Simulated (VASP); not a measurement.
# SiC in VASP: a series of runs

The runs below take SiC through single point, with PBEsol, HSE06.

Everything below comes from runs of VASP 6.6.1. Logs are shortened: lines on timing, memory, paths and dates and some standing lists are left out, and cuts for length are marked.

## Step 1: The cell of the first run

The cell holds a slab with vacuum, 2 atoms: a = 3.081 Å, b = 3.081 Å, c = 23.200 Å, α = 90.00°, β = 90.00°, γ = 120.00°.

## Step 2: Single point, PBEsol

INCAR

```
PREC = Accurate ; ENCUT = 520
EDIFF = 1E-6 ; ISMEAR = 0
SIGMA = 0.01 ; LREAL = F
LASPH = T ; NELM = 80
ALGO = Normal ; ISIF = 2
LWAVE = F ; LCHARG = F
LDIPOL = T ; IDIPOL = 3
DIPOL = 0.5 0.5 0.500 ; GGA = PS
NBANDS = 11 ; LUSENCCL = F
```

KPOINTS

```
Automatic mesh
0
Gamma
  6 6 1
```

POSCAR

```
SiC
1.0
    3.0814800670      0.0000000000      0.0000000000
   -1.5407400335      2.6686400193      0.0000000000
    0.0000000000      0.0000000000     23.2000000000
Si C
1 1
Direct
    0.3333333333      0.6666666667      0.5000000000
    0.6666666667      0.3333333333      0.5000000000
```

Potentials or basis: VASP PAW PBE potentials, release 64 (Si, C).

Command:

```bash
$ cat potpaw_PBE.64/Si/POTCAR potpaw_PBE.64/C/POTCAR > POTCAR
$ mpirun -np 1 vasp_std > vasp.out
```

OUTCAR:

```text
PREC = Accurate
   ENCUT = 520
   EDIFF = 1E-6
   ISMEAR = 0
   LREAL = F
   LASPH = T
   NELM = 80
   ISIF = 2
   GGA = PS

 ion  position               nearest neighbor table
   1  0.333  0.667  0.500-   2 1.78   2 1.78   2 1.78
   2  0.667  0.333  0.500-   1 1.78   1 1.78   1 1.78

  LATTYP: Found a hexagonal cell.
 ALAT       =     3.0814800670
 C/A-ratio  =     7.5288496098

  Lattice vectors:

 A1 = (   3.0814800670,   0.0000000000,   0.0000000000)
 A2 = (  -1.5407400335,   2.6686400193,   0.0000000000)
 A3 = (   0.0000000000,   0.0000000000,  23.2000000000)

Analysis of symmetry for initial positions (statically):
=====================================================================
 Subroutine PRICEL returns:
 Original cell was already a primitive cell.

 Routine SETGRP: Setting up the symmetry group for a
 hexagonal supercell.

 Subroutine GETGRP returns: Found 12 space group operations
 (whereof 12 operations were pure point group operations)
 out of a pool of 24 trial point group operations.

The static configuration has the point symmetry D_3h.

Analysis of symmetry for dynamics (positions and initial velocities):
=====================================================================
 Subroutine PRICEL returns:
 Original cell was already a primitive cell.

 Routine SETGRP: Setting up the symmetry group for a
 hexagonal supercell.

 Subroutine GETGRP returns: Found 12 space group operations
 (whereof 12 operations were pure point group operations)
 out of a pool of 24 trial point group operations.

The dynamic configuration has the point symmetry D_3h.

 Subroutine INISYM returns: Found 12 space group operations
 (whereof 12 operations are pure point group operations),
 and found     1 'primitive' translations

----------------------------------------------------------------------------------------

                                     Primitive cell

  volume of cell :     190.7820

  direct lattice vectors                    reciprocal lattice vectors
     3.081480067  0.000000000  0.000000000     0.324519380  0.187361351 -0.000000000
    -1.540740034  2.668640019  0.000000000     0.000000000  0.374722702  0.000000000
     0.000000000  0.000000000 23.200000000     0.000000000 -0.000000000  0.043103448

  length of vectors
     3.081480067  3.081480067 23.200000000     0.374722702  0.374722702  0.043103448

  position of ions in fractional coordinates (direct lattice)
     0.333333333  0.666666667  0.500000000
     0.666666667  0.333333333  0.500000000

  ion indices of the primitive-cell ions
   primitive index   ion index
                 1           1
                 2           2
[... 71 lines left out ...]
   IALGO  =     38    algorithm
   IMIX   =      4    mixing-type and parameters
     AMIX     =   0.40;   BMIX     =  1.00
     AMIX_MAG =   1.60;   BMIX_MAG =  1.00
  volume/ion in A,a.u.               =      95.39       643.73
  Fermi-wavevector in a.u.,A,eV,Ry     =   0.568756  1.074792  4.401253  0.323483
  Thomas-Fermi vector in A             =   1.608114
   LORBIT       =      0    0 simple, 1 ext, 2 COOP (PROOUT), +10 PAW based schemes
   GGA     = PS    functional components
   LHFCALC =     F    Hartree Fock is set to
   AEXX    =    0.0000 exact exchange contribution
   IVDW    =     0    specifies the selected vdW correction
   LEPSILON=     F    determine dielectric tensor
   LRPA    =     F    only Hartree local field effects (RPA)
 non-spin polarized calculation
 Gauss-broadening in eV      SIGMA  =   0.01
  energy-cutoff  :      520.00
  volume of cell :      190.78
 maximum number of plane-waves:      5160
 NGX is ok and might be reduce to    24
   NGX = 11   NGY = 11   NGZ = 87

 dipolmoment           0.000000      0.000000      0.000000 electrons x Angstroem

 number of electron       7.9999999 magnetization

 dipolmoment           0.000000      0.000000     -0.000000 electrons x Angstroem

 Free energy of the ion-electron system (eV)
  ---------------------------------------------------
  ext. energy  EPLUGINS =         0.00000000
  ---------------------------------------------------
  free energy    TOTEN  =       -14.69507431 eV

  energy without entropy =      -14.69507431  energy(sigma->0) =      -14.69507431

 E-fermi :  -3.6219     XC(G=0):  -1.8843

 val. band max:       -3.6714991046   @ k =   0.3333   0.3333   0.0000
 cond. band min:      -1.1439126536   @ k =   0.5000   0.0000   0.0000
 fundamental gap:      2.5275864511
 Fermi energy:        -3.6218768493

 k-point     1 :       0.0000    0.0000    0.0000
  band No.  band energies     occupation
      1     -17.3840      2.00000
      2      -7.5006      2.00000
      3      -4.9558      2.00000
      4      -4.9558      2.00000
      5      -0.5240      0.00000
      6       1.1767      0.00000
      7       1.4591      0.00000
      8       2.0636      0.00000
      9       2.1405      0.00000
     10       3.1833      0.00000
     11       3.5923      0.00000
[... 71 lines left out ...]
 k-point     7 :       0.3333    0.3333    0.0000
  band No.  band energies     occupation
      1     -13.7621      2.00000
      2     -10.9133      2.00000
      3      -9.3941      2.00000
      4      -3.6715      2.00000
      5      -1.0973      0.00000
      6       3.1705      0.00000
      7       3.6373      0.00000
      8       5.1337      0.00000
      9       7.0097      0.00000
     10       7.9634      0.00000
     11       8.0425      0.00000

------------------------ aborting loop because EDIFF is reached ----------------------------------------

 vacuum level on the upper side and lower side of the slab       (xc-potential included)        -0.009        -0.009

  FORCE on cell =-STRESS in cart. coord.  units (eV):
  Direction    XX          YY          ZZ          XY          YZ          ZX
  --------------------------------------------------------------------------------------
  -------------------------------------------------------------------------------------
  Total        0.2164644      0.2164644     -0.0054670      0.0000000      0.0000000     -0.0000000
  in kB        1.8178574      1.8178574     -0.0459118      0.0000000      0.0000000     -0.0000000
  external PRESSURE =       1.1966010 kB  Pullay stress =       0.0000000 kB

 VOLUME and BASIS-vectors are now :
 -----------------------------------------------------------------------------
  energy-cutoff  :      520.00
  volume of cell :      190.78
      direct lattice vectors                 reciprocal lattice vectors
     3.081480067  0.000000000  0.000000000     0.324519380  0.187361351 -0.000000000
    -1.540740034  2.668640019  0.000000000     0.000000000  0.374722702  0.000000000
     0.000000000  0.000000000 23.200000000     0.000000000 -0.000000000  0.043103448

 POSITION                                       TOTAL-FORCE (eV/Angst)
 -----------------------------------------------------------------------------------
     -0.00000      1.77909     11.60000         0.000000      0.000000      0.000000
      1.54074      0.88955     11.60000        -0.000000      0.000000      0.000000
 -----------------------------------------------------------------------------------
    total drift:                                0.000000     -0.000000      0.000000

  FREE ENERGIE OF THE ION-ELECTRON SYSTEM (eV)
  ---------------------------------------------------
  free  energy   TOTEN  =       -14.6950743052 eV

  energy  without entropy=      -14.6950743052  energy(sigma->0) =      -14.69507431

 vacuum level on the upper side and lower side of the slab         1.423         1.423
```

OSZICAR:

```text
N       E                     dE             d eps       ncg     rms          rms(c)
DAV:   1     0.521700687090E+02    0.52170E+02   -0.25634E+03   154   0.478E+02
DAV:   2    -0.856257879909E+01   -0.60733E+02   -0.54105E+02   215   0.980E+01
DAV:   3    -0.172004169683E+02   -0.86378E+01   -0.86207E+01   217   0.435E+01
[... 13 lines left out ...]
DAV:  17    -0.146950372532E+02   -0.48845E-04   -0.31325E-06   213   0.669E-03    0.126E-03
DAV:  18    -0.146950672875E+02   -0.30034E-04   -0.14975E-06   194   0.388E-03    0.230E-03
DAV:  19    -0.146950723185E+02   -0.50310E-05   -0.16269E-07   202   0.166E-03    0.732E-04
DAV:  20    -0.146950738504E+02   -0.15319E-05   -0.31585E-08   185   0.747E-04    0.982E-04
DAV:  21    -0.146950743052E+02   -0.45479E-06   -0.13728E-08   191   0.490E-04
   1 F= -.14695074E+02 E0= -.14695074E+02  d E =-.634196E-14
```

stdout:

```text
[vt-gpu-o0-0:10329] opal_ifinit: socket() failed with errno=97
 Offloading initialized ...    1 GPUs detected
 POSCAR found type information on POSCAR SiC
 POSCAR found :  2 types and       2 ions
 scaLAPACK will be used selectively (only on CPU)
 -----------------------------------------------------------------------------
|                                                                             |
|                                                                             |
|     You enforced a specific xc type in the INCAR file but a different       |
|     I HOPE YOU KNOW WHAT YOU ARE DOING!                                     |
|                                                                             |
 -----------------------------------------------------------------------------

 LDA part: xc-table for (Slater+PW92), standard interpolation
 POSCAR, INCAR and KPOINTS ok, starting setup
 FFT: planning ... GRIDC
 FFT: planning ... GRID_SOFT
 FFT: planning ... GRID
 WAVECAR not read
 entering main loop
```

Wall time 18 s (1 × NVIDIA H100 80GB with 1 thread of Intel Xeon Platinum 8481C at 2.70GHz (Sapphire Rapids), shared host); peak memory 1.2 GiB.

Results:

```yaml
Free_energy: -14.6951 eV
Band_gap_on_the_k_mesh: 2.53 eV (least direct gap 2.57 eV)
```

Levels at points of the mesh, in eV from the valence-band top:
| k point | band 1 | band 2 | band 3 | band 4 | band 5 | band 6 | band 7 | band 8 |
| --- | --- | --- | --- | --- | --- | --- | --- | --- |
| (0.00, 0.00, 0.00) | -13.71 | -3.83 | -1.28 | -1.28 | 3.15 | 4.85 | 5.13 | 5.74 |
| (0.50, 0.00, 0.00) | -10.70 | -7.91 | -2.83 | -0.71 | 2.53 | 3.87 | 8.07 | 9.28 |

Caveat: the PAW data sets were made with another functional, which shifts forces and pressure a little.

(Continued in part 2 of 2.)
